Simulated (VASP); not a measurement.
# MnSi (Brownleeite) with PBEsol + U: from relaxation to properties, part 6 of 11

Aim: relax MnSi (Brownleeite) with PBEsol + U, compute its properties on that cell and hold them against experiment. The start is a cell from a database of measured crystal structures.

VASP 6.6.1; PBEsol, DFT+U (Mn d 4 eV), spin-polarised from a ferromagnetic start; plane waves and PAW (Mn_pv, Si).

Still holding for the runs below: The magnetic state follows from one typed start and may not be the lowest. A U on the itinerant d states of such a compound is hard to justify; it moves the bands at the Fermi level and favours large moments.

So far, moment of the cell, from the last line of the log (μB): step 2 (full relaxation (PBEsol + U)) 13.7; step 3 (second relaxation) 13.7.

### 6. Density of states (PBEsol + U)

Here the states are counted by energy and projected on the atoms. The mesh is finer than in the run before.

INCAR reads:

```
SYSTEM = MnSi
PREC = Accurate
ENCUT = 400
EDIFF = 1E-06
NELM = 100
ISMEAR = -5
SIGMA = 0.05
LREAL = .FALSE.
ALGO = Normal
GGA = PS
NBANDS = 67
ISPIN = 2
MAGMOM = 3.744 3.744 3.744 3.744 -0.168 -0.168 -0.168 -0.168
LDAU = .TRUE.
LDAUTYPE = 2
LDAUL = 2 -1
LDAUU = 4 0
LDAUJ = 0 0
LDAUPRINT = 1
LASPH = .TRUE.
LMAXMIX = 4
LORBIT = 11
LWAVE = .FALSE.
LCHARG = .FALSE.
KPAR = 4
NEDOS = 2001
```

POSCAR reads:

```
MnSi
1.0
    4.8489903737      0.0000000000      0.0000000000
    0.0000000000      4.8489903737      0.0000000000
    0.0000000000      0.0000000000      4.8489903737
Mn Si
4 4
Direct
    0.1448307266      0.1448307266      0.1448307266
    0.3551692734      0.8551692734      0.6448307266
    0.6448307266      0.3551692734      0.8551692734
    0.8551692734      0.6448307266      0.3551692734
    0.8450871908      0.8450871908      0.8450871908
    0.6549128092      0.1549128092      0.3450871908
    0.3450871908      0.6549128092      0.1549128092
    0.1549128092      0.3450871908      0.6549128092
```

KPOINTS reads:

```
Automatic mesh
0
Gamma
8 8 8
0 0 0
```

PAW data sets: Mn_pv and Si (PBE family, release 64).

Command:

```bash
> mpirun -np 4 vasp_std
```

Log:

```text
[... set-up lines as in an earlier step ...]
 entering main loop
       N       E                     dE             d eps       ncg     rms          rms(c)
DAV:   1     0.678905551069E+03    0.67891E+03   -0.28743E+04 12212   0.958E+02
DAV:   2    -0.344294982344E+01   -0.68235E+03   -0.63409E+03 12068   0.318E+02
DAV:   3    -0.534833273229E+02   -0.50040E+02   -0.47847E+02 13215   0.984E+01
DAV:   4    -0.544941594545E+02   -0.10108E+01   -0.10045E+01 13728   0.136E+01
DAV:   5    -0.545077468305E+02   -0.13587E-01   -0.13581E-01 13512   0.169E+00    0.284E+01
DAV:   6    -0.559252998256E+02   -0.14176E+01   -0.36035E+01 13253   0.514E+01    0.337E+01
DAV:   7    -0.507260547606E+02    0.51992E+01   -0.11902E+01 13402   0.285E+01    0.109E+01
DAV:   8    -0.510623051510E+02   -0.33625E+00   -0.66456E-01 14136   0.353E+00    0.643E+00
DAV:   9    -0.510664588514E+02   -0.41537E-02   -0.25608E-01 14802   0.319E+00    0.467E+00
DAV:  10    -0.511274829518E+02   -0.61024E-01   -0.86477E-02 13276   0.168E+00    0.275E+00
DAV:  11    -0.511534502013E+02   -0.25967E-01   -0.29437E-02 14214   0.110E+00    0.553E-01
DAV:  12    -0.511545938723E+02   -0.11437E-02   -0.73103E-03 13298   0.343E-01    0.267E-01
DAV:  13    -0.511547163319E+02   -0.12246E-03   -0.34609E-04 13745   0.860E-02    0.126E-01
DAV:  14    -0.511546791207E+02    0.37211E-04   -0.11847E-04 13130   0.615E-02    0.799E-02
DAV:  15    -0.511546762562E+02    0.28645E-05   -0.23976E-05 13493   0.229E-02    0.283E-02
DAV:  16    -0.511546874212E+02   -0.11165E-04   -0.68374E-06 12274   0.127E-02    0.182E-02
DAV:  17    -0.511546990365E+02   -0.11615E-04   -0.13928E-06  7266   0.560E-03    0.110E-02
DAV:  18    -0.511547064071E+02   -0.73705E-05   -0.92654E-07  7727   0.378E-03    0.262E-03
DAV:  19    -0.511547088208E+02   -0.24137E-05   -0.20439E-07  6610   0.171E-03    0.168E-03
DAV:  20    -0.511547084970E+02    0.32381E-06   -0.27933E-08  6489   0.784E-04
   1 F= -.51154708E+02 E0= -.51154708E+02  d E =0.000000E+00  mag=    13.5539
 -----------------------------------------------------------------------------
|                                                                             |
|           W    W    AA    RRRRR   N    N  II  N    N   GGGG   !!!           |
|           W    W   A  A   R    R  NN   N  II  NN   N  G    G  !!!           |
|           W    W  A    A  R    R  N N  N  II  N N  N  G       !!!           |
|           W WW W  AAAAAA  RRRRR   N  N N  II  N  N N  G  GGG   !            |
|           WW  WW  A    A  R   R   N   NN  II  N   NN  G    G                |
|           W    W  A    A  R    R  N    N  II  N    N   GGGG   !!!           |
|                                                                             |
|     Tetrahedron method does not include variations of the Fermi             |
|     occupations, so forces and stress will be inaccurate. We suggest        |
|     using a different smearing scheme ISMEAR = 1 or 2 for metals in         |
|     relaxations.                                                            |
|                                                                             |
 -----------------------------------------------------------------------------
```

Run time: 3.5 min. Hardware: 4 MPI ranks of AMD EPYC 7R13 (Zen 3), shared host; peak memory 1.6 GiB.

From OUTCAR (step 6):

```text
   k-points           NKPTS =     45   k-points in BZ     NKDIM =     45   number of bands    NBANDS=     67

   NELECT =      68.0000    total number of electrons

atom =   1  type =  1  l = 2

 onsite density matrix

spin component  1

  0.8826 -0.0100 -0.0026 -0.0100 -0.0001
 -0.0100  0.8826  0.0014 -0.0100 -0.0022
 -0.0026  0.0014  0.8730  0.0012 -0.0000
 -0.0100 -0.0100  0.0012  0.8826  0.0023
 -0.0001 -0.0022 -0.0000  0.0023  0.8730

spin component  2

  0.1255  0.0054 -0.0053  0.0054  0.0108
  0.0054  0.1255 -0.0067  0.0054 -0.0100
 -0.0053 -0.0067  0.1441  0.0120 -0.0000
  0.0054  0.0054  0.0120  0.1255 -0.0008
  0.0108 -0.0100 -0.0000 -0.0008  0.1441

 occupancies and eigenvectors

  o =  0.1131  v =  0.0000  0.0000  0.0000  0.0000  0.0000  0.2711  0.4583  0.4282 -0.7294  0.0340      0.0000  0.0000  0.0000  0.0000  0.0000  0.0000  0.0000  0.0000  0.0000  0.0000
  o =  0.1131  v =  0.0000  0.0000  0.0000  0.0000  0.0000 -0.6857  0.5776 -0.0340  0.1081  0.4282      0.0000  0.0000  0.0000  0.0000  0.0000  0.0000  0.0000  0.0000  0.0000  0.0000
  o =  0.1362  v =  0.0000  0.0000  0.0000  0.0000  0.0000  0.5774  0.5774 -0.0000  0.5774 -0.0000      0.0000  0.0000  0.0000  0.0000  0.0000  0.0000  0.0000  0.0000  0.0000  0.0000
  o =  0.1511  v =  0.0000  0.0000  0.0000  0.0000  0.0000  0.1465  0.2027 -0.9028 -0.3492 -0.0223      0.0000  0.0000  0.0000  0.0000  0.0000  0.0000  0.0000  0.0000  0.0000  0.0000
  o =  0.1511  v =  0.0000  0.0000  0.0000  0.0000  0.0000 -0.3187  0.2862  0.0223  0.0325 -0.9028      0.0000  0.0000  0.0000  0.0000  0.0000  0.0000  0.0000  0.0000  0.0000  0.0000
  o =  0.8625  v =  0.5774  0.5774  0.0000  0.5774  0.0000  0.0000  0.0000  0.0000  0.0000  0.0000      0.0000  0.0000  0.0000  0.0000  0.0000  0.0000  0.0000  0.0000  0.0000  0.0000
  o =  0.8725  v =  0.0184  0.1002  0.1072 -0.1186  0.9819  0.0000  0.0000  0.0000  0.0000  0.0000      0.0000  0.0000  0.0000  0.0000  0.0000  0.0000  0.0000  0.0000  0.0000  0.0000
  o =  0.8725  v = -0.1263  0.0791 -0.9819  0.0472  0.1072  0.0000  0.0000  0.0000  0.0000  0.0000      0.0000  0.0000  0.0000  0.0000  0.0000  0.0000  0.0000  0.0000  0.0000  0.0000
  o =  0.8931  v =  0.3035 -0.7988 -0.0640  0.4953  0.1426  0.0000  0.0000  0.0000  0.0000  0.0000      0.0000  0.0000  0.0000  0.0000  0.0000  0.0000  0.0000  0.0000  0.0000  0.0000
  o =  0.8931  v = -0.7472  0.1108  0.1426  0.6364  0.0640  0.0000  0.0000  0.0000  0.0000  0.0000      0.0000  0.0000  0.0000  0.0000  0.0000  0.0000  0.0000  0.0000  0.0000  0.0000

atom =   2  type =  1  l = 2

 onsite density matrix

spin component  1

  0.8826  0.0100 -0.0026  0.0100 -0.0001
  0.0100  0.8826 -0.0014 -0.0100  0.0022
 -0.0026 -0.0014  0.8730 -0.0012 -0.0000
  0.0100 -0.0100 -0.0012  0.8826 -0.0023
 -0.0001  0.0022 -0.0000 -0.0023  0.8730

spin component  2

  0.1255 -0.0054 -0.0053 -0.0054  0.0108
 -0.0054  0.1255  0.0067  0.0054  0.0100
 -0.0053  0.0067  0.1441 -0.0120  0.0000
 -0.0054  0.0054 -0.0120  0.1255  0.0008
  0.0108  0.0100  0.0000  0.0008  0.1441

 occupancies and eigenvectors

  o =  0.1131  v =  0.0000  0.0000  0.0000  0.0000  0.0000  0.7212  0.4932  0.1048  0.2280 -0.4166      0.0000  0.0000  0.0000  0.0000  0.0000  0.0000  0.0000  0.0000  0.0000  0.0000
  o =  0.1131  v =  0.0000  0.0000  0.0000  0.0000  0.0000 -0.1531  0.5480 -0.4166 -0.7012 -0.1048      0.0000  0.0000  0.0000  0.0000  0.0000  0.0000  0.0000  0.0000  0.0000  0.0000
  o =  0.1362  v =  0.0000  0.0000  0.0000  0.0000  0.0000  0.5774 -0.5774 -0.0000 -0.5774  0.0000      0.0000  0.0000  0.0000  0.0000  0.0000  0.0000  0.0000  0.0000  0.0000  0.0000
  o =  0.1511  v =  0.0000  0.0000  0.0000  0.0000  0.0000 -0.1566  0.1935  0.9030 -0.3501 -0.0064      0.0000  0.0000  0.0000  0.0000  0.0000  0.0000  0.0000  0.0000  0.0000  0.0000
  o =  0.1511  v =  0.0000  0.0000  0.0000  0.0000  0.0000  0.3139  0.2925  0.0064  0.0213  0.9030      0.0000  0.0000  0.0000  0.0000  0.0000  0.0000  0.0000  0.0000  0.0000  0.0000
[...]
o =  0.1131  v =  0.0000  0.0000  0.0000  0.0000  0.0000 -0.1956 -0.5179  0.4221 -0.7135  0.0799      0.0000  0.0000  0.0000  0.0000  0.0000  0.0000  0.0000  0.0000  0.0000  0.0000
  o =  0.1362  v =  0.0000  0.0000  0.0000  0.0000  0.0000 -0.5774 -0.5774 -0.0000  0.5774  0.0000      0.0000  0.0000  0.0000  0.0000  0.0000  0.0000  0.0000  0.0000  0.0000  0.0000
  o =  0.1511  v =  0.0000  0.0000  0.0000  0.0000  0.0000 -0.1819 -0.1688 -0.8994 -0.3507  0.0808      0.0000  0.0000  0.0000  0.0000  0.0000  0.0000  0.0000  0.0000  0.0000  0.0000
  o =  0.1511  v =  0.0000  0.0000  0.0000  0.0000  0.0000  0.2999 -0.3075 -0.0808 -0.0076 -0.8994      0.0000  0.0000  0.0000  0.0000  0.0000  0.0000  0.0000  0.0000  0.0000  0.0000
  o =  0.8625  v =  0.5774  0.5774 -0.0000 -0.5774  0.0000  0.0000  0.0000  0.0000  0.0000  0.0000      0.0000  0.0000  0.0000  0.0000  0.0000  0.0000  0.0000  0.0000  0.0000  0.0000
  o =  0.8725  v =  0.0099 -0.1152 -0.1121 -0.1053  0.9813  0.0000  0.0000  0.0000  0.0000  0.0000      0.0000  0.0000  0.0000  0.0000  0.0000  0.0000  0.0000  0.0000  0.0000  0.0000
  o =  0.8725  v = -0.1273  0.0550  0.9813 -0.0722  0.1121  0.0000  0.0000  0.0000  0.0000  0.0000      0.0000  0.0000  0.0000  0.0000  0.0000  0.0000  0.0000  0.0000  0.0000  0.0000
  o =  0.8931  v =  0.1621 -0.7652  0.0369 -0.6031 -0.1519  0.0000  0.0000  0.0000  0.0000  0.0000      0.0000  0.0000  0.0000  0.0000  0.0000  0.0000  0.0000  0.0000  0.0000  0.0000
  o =  0.8931  v = -0.7900  0.2546 -0.1519 -0.5354 -0.0369  0.0000  0.0000  0.0000  0.0000  0.0000      0.0000  0.0000  0.0000  0.0000  0.0000  0.0000  0.0000  0.0000  0.0000  0.0000

 E-fermi :   9.1836

 spin component 1
 k-point     1 :       0.0000    0.0000    0.0000
  band No.  band energies     occupation
    ...
     36       6.1039      1.00000
     37       6.7095      1.00000
     38       6.7095      1.00000
     39       6.7095      1.00000
     40       9.5817      0.50903
     41       9.5817     -0.26895
     42       9.5817      0.00000
     43      10.3894      0.00000
     44      10.3894      0.00000
     45      10.9760      0.00000
    ...

 k-point     2 :       0.1250    0.0000    0.0000
  band No.  band energies     occupation
    ...
     37       6.6799      1.00000
     38       6.6935      1.00000
     39       7.3617      1.00000
     40       8.9214      0.98631
     41       9.2208      0.76562
     42       9.7566     -0.01275
     43       9.8099      0.00000
     44      10.6353      0.00000
     45      11.1417      0.00000
     46      11.2357      0.00000
    ...

  Total       -0.1832121     -0.1832121     -0.1832121      0.0000000      0.0000000      0.0000000
  in kB       -2.5746064     -2.5746064     -2.5746064      0.0000000      0.0000000      0.0000000
  external PRESSURE =      -2.5746064 kB  Pullay stress =       0.0000000 kB

 POSITION                                       TOTAL-FORCE (eV/Angst)
 -----------------------------------------------------------------------------------
      0.70228      0.70228      0.70228        -0.007486     -0.007486     -0.007486
      1.72221      4.14671      3.12678         0.007486      0.007486     -0.007486
      3.12678      1.72221      4.14671        -0.007486      0.007486      0.007486
      4.14671      3.12678      1.72221         0.007486     -0.007486      0.007486
      4.09782      4.09782      4.09782        -0.008509     -0.008509     -0.008509
      3.17567      0.75117      1.67332         0.008509      0.008509     -0.008509
      1.67332      3.17567      0.75117        -0.008509      0.008509      0.008509
      0.75117      1.67332      3.17567         0.008509     -0.008509      0.008509
 -----------------------------------------------------------------------------------
    total drift:                               -0.000001     -0.000001      0.000000

  FREE ENERGIE OF THE ION-ELECTRON SYSTEM (eV)
  ---------------------------------------------------
  free  energy   TOTEN  =       -51.1547084970 eV

  energy  without entropy=      -51.1547084970  energy(sigma->0) =      -51.15470850

 magnetization (x)
# of ion       s       p       d       tot
------------------------------------------
    1        0.006   0.002   3.722   3.729
    2        0.006   0.002   3.722   3.729
    3        0.006   0.002   3.722   3.729
    4        0.006   0.002   3.722   3.729
    5       -0.022  -0.150   0.000  -0.172
    6       -0.022  -0.150   0.000  -0.172
    7       -0.022  -0.150   0.000  -0.172
    8       -0.022  -0.150   0.000  -0.172
--------------------------------------------------
tot         -0.064  -0.593  14.887  14.230

[... 7 parts as in an earlier step ...]

[... 14 further parts left out ...]
```

With tetrahedra the forces and stress of a metal are not exact derivatives of the energy.

This step gave:

```yaml
scf_cycles: 20
irreducible_k_points: 45
free_energy_toten: -51.1547 eV
fermi_energy: 9.184 eV
pressure: -0.2575 GPa
moment_of_the_cell_from_the_last_line_of_the_log: 13.55 μB
dos_at_the_fermi_level: 6.056 states/eV/cell
```

The density of states has structure finer than the step of the table below, so its rows give means over 0.5 eV, whole bins alone (the curve runs from -12.0 to 3.09 eV). Peaks (eV: height): total up -5.10: 11.7, -4.88: 15.5, -4.08: 12.0, -3.79: 12.6; total down -0.75: 5.59, 0.05: 5.17, 2.15: 5.39, 2.87: 9.45; Mn d up -4.88: 12.3, -4.30: 8.40, -4.08: 9.81, -3.79: 10.9; Mn d down -0.75: 2.10, 0.05: 2.71, 2.15: 4.24, 2.87: 7.26; Si p up -5.61: 0.432, -5.39: 0.467, -5.10: 0.532, 2.58: 0.483.

States under -12.0 eV and over 3.1 eV are left out. The density of states by energy, zero at the Fermi level; means over each step; 7 of 12 lines; values in states/eV/cell:

| energy (eV) | total up | total down | Mn d up | Mn d down | Si p up | Si p down | Si s up |
| --- | --- | --- | --- | --- | --- | --- | --- |
| -11.5 | 0.321 | 0.345 | 0.00166 | 4.2e-4 | 0.00281 | 0.00345 | 0.0924 |
| -11.0 | 0.472 | 0.488 | 0.00489 | 0.00199 | 0.00693 | 0.00761 | 0.136 |
| -10.5 | 0.631 | 0.644 | 0.0120 | 0.00444 | 0.0121 | 0.0130 | 0.185 |
| -10.0 | 0.932 | 0.964 | 0.0305 | 0.00999 | 0.0200 | 0.0217 | 0.281 |
| -9.5 | 1.13 | 1.02 | 0.0592 | 0.0159 | 0.0256 | 0.0246 | 0.352 |
| -9.0 | 0.368 | 0.315 | 0.0323 | 0.00737 | 0.0100 | 0.00951 | 0.112 |
| -8.5 | 1.52 | 0.856 | 0.198 | 0.0258 | 0.0591 | 0.0398 | 0.403 |
| -8.0 | 1.41 | 1.30 | 0.267 | 0.0508 | 0.0455 | 0.0612 | 0.379 |
| -7.5 | 1.10 | 0.897 | 0.273 | 0.0457 | 0.0209 | 0.0377 | 0.276 |
| -7.0 | 0.0343 | 0.844 | 0.00712 | 0.0554 | 0.00429 | 0.0289 | 6.6e-4 |
| -6.5 | 1.37 | 0.190 | 0.429 | 0.0144 | 0.157 | 0.00618 | 0.0288 |
| -6.0 | 2.62 | 0.508 | 1.14 | 0.0211 | 0.262 | 0.0909 | 0.0447 |
| -5.5 | 3.98 | 0.863 | 2.36 | 0.0488 | 0.299 | 0.157 | 0.0264 |
| -5.0 | 8.23 | 1.61 | 6.19 | 0.113 | 0.267 | 0.307 | 0.0308 |
| -4.5 | 7.51 | 1.49 | 5.82 | 0.117 | 0.241 | 0.297 | 0.0270 |
| -4.0 | 9.00 | 1.82 | 7.59 | 0.166 | 0.166 | 0.359 | 0.0319 |
| -3.5 | 6.28 | 1.64 | 5.35 | 0.181 | 0.109 | 0.326 | 0.0392 |
| -3.0 | 2.12 | 1.33 | 1.40 | 0.203 | 0.123 | 0.260 | 0.0359 |
| -2.5 | 2.60 | 1.54 | 1.41 | 0.286 | 0.196 | 0.272 | 0.0932 |
| -2.0 | 0.922 | 2.33 | 0.473 | 0.490 | 0.0784 | 0.395 | 0.0430 |
| -1.5 | 1.22 | 2.24 | 0.559 | 0.601 | 0.130 | 0.357 | 0.0784 |
| -1.0 | 1.84 | 2.92 | 0.796 | 0.998 | 0.204 | 0.357 | 0.159 |
| -0.5 | 0.895 | 2.48 | 0.326 | 1.03 | 0.110 | 0.279 | 0.0895 |
| 0.0 | 1.72 | 3.78 | 0.544 | 1.94 | 0.236 | 0.329 | 0.189 |
| 0.5 | 1.45 | 2.11 | 0.391 | 1.27 | 0.224 | 0.132 | 0.151 |
| 1.0 | 1.63 | 2.10 | 0.396 | 1.37 | 0.275 | 0.112 | 0.140 |
| 1.5 | 1.58 | 3.37 | 0.336 | 2.41 | 0.291 | 0.0979 | 0.113 |
| 2.0 | 1.72 | 4.45 | 0.316 | 3.43 | 0.319 | 0.0828 | 0.102 |
| 2.5 | 1.97 | 3.43 | 0.324 | 2.78 | 0.378 | 0.0420 | 0.0905 |

The finer mesh and the other smearing move the Fermi level by +0.01 eV from the 6×6×6 run, a small shift, which tests the Fermi level alone. Of the states within 0.3 eV of the Fermi level, the largest shares in the PAW spheres are Mn d 45 % and Si p 10 %. The rest lies in smaller channels or between the spheres.

[end of part 6 of 11]

[Lines on the potential files, build, host, timing and source positions are cut from VASP's logs without a mark.]

[Logs are printed without paths, hosts, clocks, repeated set-up lines and the standing remarks that a program may print on its own settings, such as how far it seeks lower states.]

[Hosts, paths, dates, database ids (printed as entryN), source tags and the programs' standing remarks are cut or masked in the printed files.]

[A measured line is paired with the nearest computed mode of its activity, which favours agreement.]

[In band tables of VASP the shares of atoms and orbitals are scaled to a sum of 1 inside the atoms' spheres.]
